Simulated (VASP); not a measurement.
Given:

```
CELL_PARAMETERS angstrom
      0.00000     3.00923     3.00923
      3.00923     0.00000     3.00923
      3.00923     3.00923     0.00000
ATOMIC_POSITIONS crystal
  Sr 0.00000 0.00000 0.00000
```

The numbers are results of PBE GGA, VASP's PBE PAW potentials (set 64) (plane waves; VASP), not measurements. Settings: 480 eV cut-off, 8×8×8 Γ-centred mesh, Gaussian smearing of 0.050 eV, potentials Sr_sv.

Energy and stress use the plane-wave basis of the starting cell.

**Question.** The ions, cell shape and volume at an external pressure of 10.0 GPa are relaxed. Which structure does the run end with?

**Answer.** 
```
CELL_PARAMETERS angstrom
      0.00000     2.61900     2.61900
      2.61900     0.00000     2.61900
      2.61900     2.61900     0.00000
ATOMIC_POSITIONS crystal
  Sr 0.00000 0.00000 0.00000
```
Space group Fm-3m (225), at a tolerance of 0.03 Å.

**Question.** How do energy and volume change from the first to the last step?

**Answer.** The energy (σ→0) changes by +431.5 meV/atom and the volume by -34.1 %, in 19 ionic steps.

```
step  E(σ→0) (eV)  max force (eV/Å)  pressure (GPa)  volume (Å³)
----  -----------  ----------------  --------------  -----------
1         -1.6425             0.000            0.00        54.50
2         -0.8997             0.000           14.52        31.83
3         -1.1785             0.000           10.52        35.42
4         -1.2127             0.000            9.94        35.96
5         -1.2127             0.000            9.94        35.96
6         -1.2127             0.000            9.93        35.96
7         -1.2127             0.000            9.94        35.96
8         -1.2127             0.000            9.94        35.96
9         -1.2127             0.000            9.94        35.96
10        -1.2126             0.000            9.94        35.96
11        -1.2126             0.000            9.94        35.95
12        -1.2126             0.000            9.94        35.95
13        -1.2126             0.000            9.94        35.95
14        -1.2126             0.000            9.94        35.95
15        -1.2125             0.000            9.93        35.95
16        -1.2124             0.000            9.94        35.95
17        -1.2122             0.000            9.94        35.95
18        -1.2118             0.000            9.95        35.94
19        -1.2110             0.000            9.97        35.93
```

The crystal is elemental Sr in the fcc structure, its phase at ambient pressure. This run relaxes it under an external pressure of 10 GPa, where real strontium is bcc, so the result is compressed fcc Sr and not the stable phase. Symmetry was kept, so distortions that lower it aren't found.
